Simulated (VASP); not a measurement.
Output of a VASP run:

**OSZICAR**
```
...
DAV:   1     0.100527359773E+03    0.10053E+03   -0.11072E+04   412   0.107E+03
DAV:   2    -0.118954444743E+02   -0.11242E+03   -0.11057E+03   441   0.281E+02
DAV:   3    -0.329545871654E+02   -0.21059E+02   -0.20895E+02   703   0.761E+01
DAV:   4    -0.380782752537E+02   -0.51237E+01   -0.50976E+01   696   0.483E+01
DAV:   5    -0.390457943060E+02   -0.96752E+00   -0.96725E+00   661   0.170E+01    0.745E+00
DAV:   6    -0.373840937420E+02    0.16617E+01   -0.16286E+00   510   0.804E+00    0.381E+00
DAV:   7    -0.365355737200E+02    0.84852E+00   -0.19218E+00   516   0.599E+00    0.730E-01
DAV:   8    -0.364756862917E+02    0.59887E-01   -0.45269E-01   618   0.334E+00    0.393E-01
DAV:   9    -0.364650163237E+02    0.10670E-01   -0.47899E-02   546   0.107E+00    0.311E-01
DAV:  10    -0.364556652966E+02    0.93510E-02   -0.99752E-03   580   0.388E-01    0.139E-01
DAV:  11    -0.364515486847E+02    0.41166E-02   -0.71007E-03   519   0.295E-01    0.101E-01
DAV:  12    -0.364532393753E+02   -0.16907E-02   -0.17571E-03   513   0.194E-01    0.409E-02
DAV:  13    -0.364536817387E+02   -0.44236E-03   -0.67565E-04   445   0.101E-01    0.344E-02
DAV:  14    -0.364545265672E+02   -0.84483E-03   -0.24414E-04   455   0.694E-02    0.122E-02
DAV:  15    -0.364549041494E+02   -0.37758E-03   -0.80923E-05   463   0.376E-02    0.145E-02
DAV:  16    -0.364552136728E+02   -0.30952E-03   -0.71390E-05   407   0.296E-02    0.407E-03
DAV:  17    -0.364552837543E+02   -0.70081E-04   -0.71280E-06   401   0.129E-02    0.276E-03
DAV:  18    -0.364554346593E+02   -0.15091E-03   -0.15666E-05   365   0.111E-02    0.225E-03
DAV:  19    -0.364554643098E+02   -0.29651E-04   -0.14869E-06   384   0.498E-03    0.163E-03
DAV:  20    -0.364554806877E+02   -0.16378E-04   -0.65182E-07   349   0.406E-03    0.673E-04
DAV:  21    -0.364554814500E+02   -0.76226E-06   -0.88559E-08   397   0.192E-03
   1 F= -.36455481E+02 E0= -.36455481E+02  d E =-.364555E+02
       N       E                     dE             d eps       ncg     rms          rms(c)
DAV:   1    -0.364588179317E+02   -0.33372E-02   -0.61260E-01   386   0.550E+00    0.543E-02
DAV:   2    -0.364592471420E+02   -0.42921E-03   -0.51923E-03   455   0.496E-01    0.270E-02
DAV:   3    -0.364592520035E+02   -0.48615E-05   -0.37688E-04   627   0.122E-01    0.800E-03
DAV:   4    -0.364592561629E+02   -0.41594E-05   -0.52838E-05   517   0.398E-02
   2 F= -.36459256E+02 E0= -.36459256E+02  d E =-.377471E-02
       N       E                     dE             d eps       ncg     rms          rms(c)
DAV:   1    -0.364601458402E+02   -0.89384E-03   -0.55028E+00   380   0.165E+01    0.148E-01
DAV:   2    -0.364641112182E+02   -0.39654E-02   -0.47741E-02   450   0.152E+00    0.819E-02
DAV:   3    -0.364642043163E+02   -0.93098E-04   -0.34464E-03   647   0.372E-01    0.205E-02
DAV:   4    -0.364642778349E+02   -0.73519E-04   -0.49568E-04   497   0.122E-01    0.143E-02
DAV:   5    -0.364643374088E+02   -0.59574E-04   -0.68744E-05   596   0.426E-02    0.803E-03
DAV:   6    -0.364643976077E+02   -0.60199E-04   -0.26811E-05   406   0.286E-02    0.305E-03
DAV:   7    -0.364644279997E+02   -0.30392E-04   -0.10433E-05   382   0.155E-02    0.218E-03
DAV:   8    -0.364644715908E+02   -0.43591E-04   -0.93686E-06   362   0.110E-02    0.107E-03
DAV:   9    -0.364644847962E+02   -0.13205E-04   -0.20376E-06   388   0.592E-03    0.619E-04
DAV:  10    -0.364644892068E+02   -0.44105E-05   -0.82345E-07   350   0.403E-03
   3 F= -.36464489E+02 E0= -.36464489E+02  d E =-.900776E-02
```

**OUTCAR**
```
------------------------ aborting loop because EDIFF is reached ----------------------------------------
  FORCE on cell =-STRESS in cart. coord.  units (eV):
  Direction    XX          YY          ZZ          XY          YZ          ZX
  --------------------------------------------------------------------------------------
  Total       -1.3388780     -1.3388780     -0.9734276      0.0000000      0.0000000      0.0000000
  in kB      -10.0527703    -10.0527703     -7.3088392      0.0000000      0.0000000      0.0000000
  external PRESSURE =      -9.1381266 kB  Pullay stress =       0.0000000 kB
  volume of cell :      213.39
      direct lattice vectors                 reciprocal lattice vectors
     2.827274499  0.000000000  0.000000000     0.353697528  0.000000000  0.000000000
     0.000000000  2.827274499  0.000000000     0.000000000  0.353697528  0.000000000
     0.000000000  0.000000000 26.694996231     0.000000000  0.000000000  0.037460204
 POSITION                                       TOTAL-FORCE (eV/Angst)
 -----------------------------------------------------------------------------------
      0.00000      1.41364      8.38310        -0.000000      0.000000      0.015318
      1.41364      0.00000     10.34261        -0.000000      0.000000     -0.027639
      0.00000      1.41364     12.34694         0.000000      0.000000     -0.007067
      1.41364      0.00000     14.34806        -0.000000      0.000000      0.007067
      0.00000      1.41364     16.35239        -0.000000     -0.000000      0.027639
      1.41364      0.00000     18.31190        -0.000000      0.000000     -0.015318
      0.00000      1.41364     10.34339        -0.000000     -0.000000      0.008305
      1.41364      0.00000      8.32799        -0.000000     -0.000000      0.015366
      0.00000      1.41364     14.34735        -0.000000      0.000000      0.007143
      1.41364      0.00000     12.34765        -0.000000      0.000000     -0.007143
      0.00000      1.41364     18.36700        -0.000000      0.000000     -0.015366
      1.41364      0.00000     16.35161         0.000000      0.000000     -0.008305
 -----------------------------------------------------------------------------------
    total drift:                                0.000000      0.000000      0.000000
  FREE ENERGIE OF THE ION-ELECTRON SYSTEM (eV)
  ---------------------------------------------------
  free  energy   TOTEN  =       -36.4644892068 eV

  energy  without entropy=      -36.4644892068  energy(sigma->0) =      -36.46448921

 reached required accuracy - stopping structural energy minimisation
```
(Selected blocks of OUTCAR.)

**POSCAR**
```
LiH(100) slab
1
    2.8272744988    -0.0000000000    -0.0000000000
   -0.0000000000     2.8272744988     0.0000000000
    0.0000000000     0.0000000000    26.6949962314
Li H
6 6
Direct
  0.0000000000   0.5000000000   0.3127750000
  0.5000000000   0.0000000000   0.3876650000
  0.0000000000   0.5000000000   0.4625550000
  0.5000000000   0.0000000000   0.5374450000
  0.0000000000   0.5000000000   0.6123350000
  0.5000000000   0.0000000000   0.6872250000
  0.0000000000   0.5000000000   0.3876650000
  0.5000000000   0.0000000000   0.3127750000
  0.0000000000   0.5000000000   0.5374450000
  0.5000000000   0.0000000000   0.4625550000
  0.0000000000   0.5000000000   0.6872250000
  0.5000000000   0.0000000000   0.6123350000
```

Q: Write an INCAR and KPOINTS that could have produced this output.

A: One answer among several that fit: the input of the run itself, PBE GGA, plane waves, VASP's PBE PAW potentials (set 64).

INCAR:
```
ALGO  =  Normal
DIPOL  =  0.5 0.5 0.5
EDIFF  =  1E-5
EDIFFG  =  -0.03
ENCUT  =  450
GGA  =  PE
IBRION  =  2
IDIPOL  =  3
ISIF  =  2
ISMEAR  =  0
LASPH  =  .TRUE.
LCHARG  =  .FALSE.
LDIPOL  =  .TRUE.
LREAL  =  .FALSE.
LWAVE  =  .TRUE.
NELM  =  100
NELMIN  =  4
NSW  =  50
PREC  =  Normal
SIGMA  =  0.05
SYSTEM  =  LiH(100) slab
```

File KPOINTS:
```
Automatic mesh
0
Gamma
7 7 1
0 0 0
```

POTCAR, in this order: Li_sv H (PBE.64 set). Program: vasp_std.

At this cut-off the stress carries a Pulay error, which pulls relaxed volumes low.

The cell is a thin slab with vacuum, built from LiH (rock salt): (100) face.
